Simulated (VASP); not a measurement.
Method: PBE GGA, VASP's PBE PAW potentials (set 64) (plane waves; VASP).

A VASP calculation is set up with these files.

### KPOINTS
```
Automatic mesh
0
Gamma
15 15 15
0 0 0
```

**POSCAR**
```
TiN
1
    0.0000000000     2.1005683483     2.1005683483
    2.1005683483     0.0000000000     2.1005683483
    2.1005683483     2.1005683483     0.0000000000
Ti N
1 1
Direct
  0.0000000000   0.0000000000   0.0000000000
  0.5000000000   0.5000000000   0.5000000000
```

**INCAR**
```
SYSTEM = TiN
PREC = Accurate; ENCUT = 620; LREAL = F
LASPH = T
EDIFF = 1E-6; NELM = 100; ALGO = Normal
LMAXMIX = 4
ISMEAR = 1; SIGMA = 0.1
GGA = PE
IBRION = 2; NSW = 40; ISIF = 3
EDIFFG = -0.02; PSTRESS = 200
LWAVE = F; LCHARG = F
```

POTCAR, in this order: Ti_sv N (PBE.64 set). Program: vasp_std.

Output

File OSZICAR:
```
       N       E                     dE             d eps       ncg     rms          rms(c)
DAV:   1     0.158279874602E+03    0.15828E+03   -0.99441E+03  2880   0.192E+03
DAV:   2    -0.964039892643E+01   -0.16792E+03   -0.16133E+03  3008   0.455E+02
DAV:   3    -0.240515109605E+02   -0.14411E+02   -0.13971E+02  3596   0.128E+02
DAV:   4    -0.247322777370E+02   -0.68077E+00   -0.67690E+00  3908   0.270E+01
DAV:   5    -0.247535267843E+02   -0.21249E-01   -0.21247E-01  3744   0.414E+00    0.191E+01
DAV:   6    -0.198809121282E+02    0.48726E+01   -0.30831E+01  3520   0.731E+01    0.657E+00
DAV:   7    -0.196447092971E+02    0.23620E+00   -0.32339E+00  3380   0.240E+01    0.523E+00
DAV:   8    -0.196725764006E+02   -0.27867E-01   -0.77995E-01  3104   0.131E+01    0.284E+00
DAV:   9    -0.196253196379E+02    0.47257E-01   -0.12034E-01  3172   0.563E+00    0.124E+00
DAV:  10    -0.196201936483E+02    0.51260E-02   -0.69894E-02  3120   0.409E+00    0.505E-01
DAV:  11    -0.196189000575E+02    0.12936E-02   -0.57549E-03  3272   0.118E+00    0.149E-01
DAV:  12    -0.196187685935E+02    0.13146E-03   -0.80749E-04  3748   0.449E-01    0.324E-02
DAV:  13    -0.196187720874E+02   -0.34939E-05   -0.59386E-05  3512   0.102E-01    0.116E-02
DAV:  14    -0.196187721934E+02   -0.10597E-06   -0.59439E-06  3124   0.328E-02
   1 F= -.17304791E+02 E0= -.17304883E+02  d E =-.173048E+02
       N       E                     dE             d eps       ncg     rms          rms(c)
DAV:   1    -0.204799790453E+02   -0.86121E+00   -0.29634E+01  2904   0.880E+01    0.107E+01
DAV:   2    -0.194622618164E+02    0.10177E+01   -0.31364E+00  3052   0.318E+01    0.298E+00
DAV:   3    -0.193420432005E+02    0.12022E+00   -0.67346E-01  3544   0.789E+00    0.627E-01
DAV:   4    -0.193551741584E+02   -0.13131E-01   -0.14178E-01  3308   0.432E+00    0.699E-01
DAV:   5    -0.193689988500E+02   -0.13825E-01   -0.19903E-02  4344   0.146E+00    0.396E-01
DAV:   6    -0.193786633360E+02   -0.96645E-02   -0.12092E-02  3100   0.933E-01    0.380E-01
DAV:   7    -0.193814834558E+02   -0.28201E-02   -0.65768E-03  4448   0.863E-01    0.650E-02
DAV:   8    -0.193817331180E+02   -0.24966E-03   -0.31891E-04  3800   0.205E-01    0.146E-02
DAV:   9    -0.193817702395E+02   -0.37122E-04   -0.12416E-04  3888   0.668E-02    0.904E-03
DAV:  10    -0.193817715090E+02   -0.12695E-05   -0.92444E-06  3564   0.292E-02    0.346E-03
DAV:  11    -0.193817714503E+02    0.58723E-07   -0.39219E-07  1560   0.762E-03
   2 F= -.17257420E+02 E0= -.17257472E+02  d E =0.473711E-01
       N       E                     dE             d eps       ncg     rms          rms(c)
DAV:   1    -0.200638709263E+02   -0.68210E+00   -0.13164E+01  2892   0.627E+01    0.732E+00
DAV:   2    -0.196055308054E+02    0.45834E+00   -0.20553E+00  3020   0.236E+01    0.197E+00
DAV:   3    -0.195486955964E+02    0.56835E-01   -0.36819E-01  3444   0.607E+00    0.669E-01
DAV:   4    -0.195549336330E+02   -0.62380E-02   -0.98143E-02  3068   0.353E+00    0.457E-01
DAV:   5    -0.195649566513E+02   -0.10023E-01   -0.18218E-02  4548   0.126E+00    0.279E-01
DAV:   6    -0.195660323436E+02   -0.10757E-02   -0.63026E-04  3144   0.212E-01    0.243E-01
DAV:   7    -0.195694838160E+02   -0.34515E-02   -0.54353E-03  3644   0.592E-01    0.652E-02
DAV:   8    -0.195694853044E+02   -0.14884E-05   -0.11760E-03  3200   0.327E-01    0.548E-02
DAV:   9    -0.195695836905E+02   -0.98386E-04   -0.30197E-04  3012   0.170E-01    0.129E-02
DAV:  10    -0.195695875254E+02   -0.38349E-05   -0.42567E-05  4136   0.541E-02    0.421E-03
DAV:  11    -0.195695876238E+02   -0.98401E-07   -0.15829E-06  2256   0.103E-02
   3 F= -.17322262E+02 E0= -.17322338E+02  d E =-.174710E-01
```

### OUTCAR
```
------------------------ aborting loop because EDIFF is reached ----------------------------------------
  FORCE on cell =-STRESS in cart. coord.  units (eV):
  Direction    XX          YY          ZZ          XY          YZ          ZX
  --------------------------------------------------------------------------------------
  Total        2.2287842      2.2287842      2.2287842     -0.0000000     -0.0000000      0.0000000
  in kB      198.3498960    198.3498960    198.3498960     -0.0000000     -0.0000000      0.0000000
  external PRESSURE =      -1.6501040 kB  Pullay stress =     200.0000000 kB
  volume of cell :       18.00
      direct lattice vectors                 reciprocal lattice vectors
     0.000000000  2.080202156  2.080202156    -0.240361255  0.240361255  0.240361255
     2.080202156 -0.000000000  2.080202156     0.240361255 -0.240361255  0.240361255
     2.080202156  2.080202156  0.000000000     0.240361255  0.240361255 -0.240361255
 POSITION                                       TOTAL-FORCE (eV/Angst)
 -----------------------------------------------------------------------------------
      0.00000      0.00000      0.00000        -0.000000      0.000000     -0.000000
      2.08020      2.08020      2.08020         0.000000     -0.000000      0.000000
 -----------------------------------------------------------------------------------
    total drift:                                0.000000     -0.000000     -0.000000
  FREE ENERGIE OF THE ION-ELECTRON SYSTEM (eV)
  ---------------------------------------------------
  free  energy   TOTEN  =       -19.5695876238 eV

  energy  without entropy=      -19.5698173265  energy(sigma->0) =      -19.56966419
  enthalpy is  TOTEN    =       -17.3222618341 eV   P V=        2.2473257897

 reached required accuracy - stopping structural energy minimisation
```
(Selected blocks of OUTCAR.)

**CONTCAR**
```
TiN
   1.00000000000000
     0.0000000000000000    2.0802021564043698    2.0802021564043698
     2.0802021564043698   -0.0000000000000000    2.0802021564043698
     2.0802021564043698    2.0802021564043698    0.0000000000000000
  Ti              N
     1     1
Direct
     0.0000000000000000    0.0000000000000000    0.0000000000000000
     0.5000000000000000    0.5000000000000000    0.5000000000000000
```

Energy and stress use the plane-wave basis of the starting cell.

The compound is TiN in the rock salt structure. This run relaxes it under an external pressure of 20 GPa. Symmetry was kept, so distortions that lower it aren't found. The electron count is odd and the run is not spin-polarised, which forces a metal.
